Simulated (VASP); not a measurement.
Level of theory: PBE GGA, VASP's PBE PAW potentials (set 64) (plane waves; VASP).

VASP ran on this input.

### KPOINTS
```
kpoints
0
gamma
5 5 1
0 0 0
```

INCAR:
```
# general
SYSTEM   =  Rb(100) slab
PREC     =  Normal
ENCUT    =  400
LREAL    =  .FALSE.
LASPH    =  .TRUE.

# electronic loop
EDIFF    =  1E-5
NELM     =  100
NELMIN   =  4
ALGO     =  Normal
LMAXMIX  =  4

# smearing
ISMEAR   =  1
SIGMA    =  0.1

# functional
GGA      =  PE

# ions
IBRION   =  2
NSW      =  50
ISIF     =  2
EDIFFG   =  -0.03

# output
LWAVE    =  .TRUE.
LCHARG   =  .FALSE.

# other
LDIPOL   =  .TRUE.
IDIPOL   =  3
DIPOL    =  0.5 0.5 0.5
```

POSCAR:
```
Rb(100) slab
1
    5.6723863502    -0.0000000000     0.0000000000
   -0.0000000000     5.6723863502     0.0000000000
   -0.0000000000     0.0000000000    32.0765918389
Rb
6
Direct
  0.5000000000   0.0000000000   0.2789510000
  0.0000000000   0.5000000000   0.3673710000
  0.5000000000   0.0000000000   0.4557900000
  0.0000000000   0.5000000000   0.5442100000
  0.5000000000   0.0000000000   0.6326290000
  0.0000000000   0.5000000000   0.7210490000
```

POTCAR, in this order: Rb_sv (PBE.64 set). Program: vasp_std.

The run wrote:

OUTCAR:
```
 ion  position               nearest neighbor table
   1  0.500  0.000  0.279-   2 4.91   2 4.91   2 4.91   2 4.91   3 5.67
   2  0.000  0.500  0.367-   3 4.91   3 4.91   3 4.91   3 4.91   1 4.91   1 4.91   1 4.91   1 4.91
                             4 5.67
   3  0.500  0.000  0.456-   2 4.91   2 4.91   2 4.91   2 4.91   4 4.91   4 4.91   4 4.91   4 4.91
                             1 5.67   5 5.67
   4  0.000  0.500  0.544-   5 4.91   5 4.91   5 4.91   5 4.91   3 4.91   3 4.91   3 4.91   3 4.91
                             2 5.67   6 5.67
   5  0.500  0.000  0.633-   4 4.91   4 4.91   4 4.91   4 4.91   6 4.91   6 4.91   6 4.91   6 4.91
                             3 5.67
   6  0.000  0.500  0.721-   5 4.91   5 4.91   5 4.91   5 4.91   4 5.67
  LATTYP: Found a simple tetragonal cell.
 ALAT       =     5.6723863502
 C/A-ratio  =     5.6548672567
 Subroutine PRICEL returns:
 Original cell was already a primitive cell.
 Subroutine GETGRP returns: Found 16 space group operations
The static configuration has the point symmetry D_2d.
 The point group associated with its full space group is D_4h.
The dynamic configuration has the point symmetry D_2d.
 Subroutine INISYM returns: Found 16 space group operations
 Subroutine IBZKPT returns following result:
 Found      6 irreducible k-points:

 Following reciprocal coordinates:
            Coordinates               Weight
  0.000000  0.000000  0.000000      1.000000
  0.200000  0.000000  0.000000      4.000000
  0.400000  0.000000  0.000000      4.000000
  0.200000  0.200000  0.000000      4.000000
  0.400000  0.200000  0.000000      8.000000
  0.400000  0.400000  0.000000      4.000000
   k-points           NKPTS =      6   k-points in BZ     NKDIM =      6   number of bands    NBANDS=     32
   number of dos      NEDOS =    301   number of ions     NIONS =      6
   total plane-waves  NPLWV = 125440
   dimension x,y,z NGX =    28 NGY =   28 NGZ =  160
   dimension x,y,z NGXF=    56 NGYF=   56 NGZF=  320
   ions per type =               6
   PREC   = normal    normal or accurate (medium, high low for compatibility)
   ISTART =      0    job   : 0-new  1-cont  2-samecut
...
```

OSZICAR:
```
       N       E                     dE             d eps       ncg     rms          rms(c)
DAV:   1     0.459923360839E+03    0.45992E+03   -0.16736E+04   456   0.956E+02
DAV:   2     0.745851016748E+02   -0.38534E+03   -0.38113E+03   520   0.235E+02
DAV:   3    -0.310484687841E+01   -0.77690E+02   -0.77510E+02   552   0.969E+01
DAV:   4    -0.531218637258E+01   -0.22073E+01   -0.22048E+01   480   0.230E+01
DAV:   5    -0.537786600135E+01   -0.65680E-01   -0.65678E-01   648   0.295E+00    0.298E+00
DAV:   6    -0.524021363450E+01    0.13765E+00   -0.17796E+00   464   0.239E+00    0.155E+00
DAV:   7    -0.522185908326E+01    0.18355E-01   -0.28051E-01   464   0.101E+00    0.869E-01
DAV:   8    -0.521361085026E+01    0.82482E-02   -0.62695E-02   448   0.530E-01    0.170E-01
DAV:   9    -0.521423996641E+01   -0.62912E-03   -0.31460E-03   496   0.196E-01    0.858E-02
DAV:  10    -0.521476528452E+01   -0.52532E-03   -0.12470E-03   456   0.126E-01    0.375E-02
DAV:  11    -0.521521729523E+01   -0.45201E-03   -0.51467E-04   472   0.607E-02    0.241E-02
DAV:  12    -0.521561673846E+01   -0.39944E-03   -0.35863E-04   392   0.399E-02    0.152E-02
DAV:  13    -0.521580699825E+01   -0.19026E-03   -0.20162E-04   384   0.307E-02    0.746E-03
DAV:  14    -0.521584005124E+01   -0.33053E-04   -0.31473E-05   304   0.122E-02    0.468E-03
DAV:  15    -0.521587432501E+01   -0.34274E-04   -0.15650E-05   256   0.736E-03    0.218E-03
DAV:  16    -0.521588521401E+01   -0.10889E-04   -0.49032E-06   288   0.399E-03    0.153E-03
DAV:  17    -0.521589436953E+01   -0.91555E-05   -0.69899E-06   256   0.491E-03
   1 F= -.52158944E+01 E0= -.52124600E+01  d E =-.521589E+01
       N       E                     dE             d eps       ncg     rms          rms(c)
DAV:   1    -0.521599664269E+01   -0.11143E-03   -0.12548E-02   400   0.457E-01    0.145E-02
DAV:   2    -0.521602489495E+01   -0.28252E-04   -0.28423E-04   400   0.813E-02    0.616E-03
DAV:   3    -0.521602764210E+01   -0.27471E-05   -0.19927E-05   344   0.148E-02    0.407E-03
DAV:   4    -0.521602912279E+01   -0.14807E-05   -0.16541E-06   216   0.619E-03
   2 F= -.52160291E+01 E0= -.52126010E+01  d E =-.134753E-03
       N       E                     dE             d eps       ncg     rms          rms(c)
DAV:   1    -0.521615039285E+01   -0.12275E-03   -0.11286E-01   384   0.137E+00    0.422E-02
DAV:   2    -0.521638644063E+01   -0.23605E-03   -0.25412E-03   384   0.243E-01    0.192E-02
DAV:   3    -0.521640066434E+01   -0.14224E-04   -0.19742E-04   592   0.442E-02    0.129E-02
DAV:   4    -0.521640016566E+01    0.49868E-06   -0.18993E-06   200   0.830E-03
   3 F= -.52164002E+01 E0= -.52129924E+01  d E =-.505796E-03
       N       E                     dE             d eps       ncg     rms          rms(c)
DAV:   1    -0.521610863249E+01    0.29203E-03   -0.45071E-01   384   0.274E+00    0.847E-02
DAV:   2    -0.521703472488E+01   -0.92609E-03   -0.10059E-02   384   0.485E-01    0.382E-02
DAV:   3    -0.521708870461E+01   -0.53980E-04   -0.77464E-04   600   0.868E-02    0.254E-02
DAV:   4    -0.521708407000E+01    0.46346E-05   -0.62832E-06   256   0.152E-02
   4 F= -.52170841E+01 E0= -.52137156E+01  d E =-.118970E-02
```

### OUTCAR
```
------------------------ aborting loop because EDIFF is reached ----------------------------------------
  FORCE on cell =-STRESS in cart. coord.  units (eV):
  Direction    XX          YY          ZZ          XY          YZ          ZX
  --------------------------------------------------------------------------------------
  Total       -0.6785028     -0.6785028      0.2961240      0.0000000      0.0000000      0.0000000
  in kB       -1.0532766     -1.0532766      0.4596893      0.0000000      0.0000000      0.0000000
  external PRESSURE =      -0.5489546 kB  Pullay stress =       0.0000000 kB
  volume of cell :     1032.10
      direct lattice vectors                 reciprocal lattice vectors
     5.672386350  0.000000000  0.000000000     0.176292646  0.000000000  0.000000000
     0.000000000  5.672386350  0.000000000     0.000000000  0.176292646  0.000000000
     0.000000000  0.000000000 32.076591839     0.000000000  0.000000000  0.031175382
 POSITION                                       TOTAL-FORCE (eV/Angst)
 -----------------------------------------------------------------------------------
      2.83619      0.00000      8.93243        -0.000000      0.000000     -0.028676
      0.00000      2.83619     11.78777         0.000000      0.000000      0.004838
      2.83619      0.00000     14.62796         0.000000     -0.000000      0.012649
      0.00000      2.83619     17.44863         0.000000      0.000000     -0.012649
      2.83619      0.00000     20.28882         0.000000      0.000000     -0.004838
      0.00000      2.83619     23.14416         0.000000      0.000000      0.028676
 -----------------------------------------------------------------------------------
    total drift:                                0.000000      0.000000      0.000000
  FREE ENERGIE OF THE ION-ELECTRON SYSTEM (eV)
  ---------------------------------------------------
  free  energy   TOTEN  =        -5.2170840700 eV

  energy  without entropy=       -5.2069785478  energy(sigma->0) =       -5.21371556

 reached required accuracy - stopping structural energy minimisation
```
(Selected blocks of OUTCAR.)

CONTCAR:
```
Rb(100) slab
   1.00000000000000
     5.6723863502000000    0.0000000000000000    0.0000000000000000
     0.0000000000000000    5.6723863502000000    0.0000000000000000
     0.0000000000000000    0.0000000000000000   32.0765918389000007
  Rb
     6
Direct
     0.5000000000000000    0.0000000000000000    0.2784720220199585
     0.0000000000000000    0.5000000000000000    0.3674882495545868
     0.5000000000000000    0.0000000000000000    0.4560323687896785
     0.0000000000000000    0.5000000000000000    0.5439676312103215
     0.5000000000000000    0.0000000000000000    0.6325117504454132
     0.0000000000000000    0.5000000000000000    0.7215279779800414
```

The cell is a thin slab with vacuum, built from Rb (bcc): (100) face.
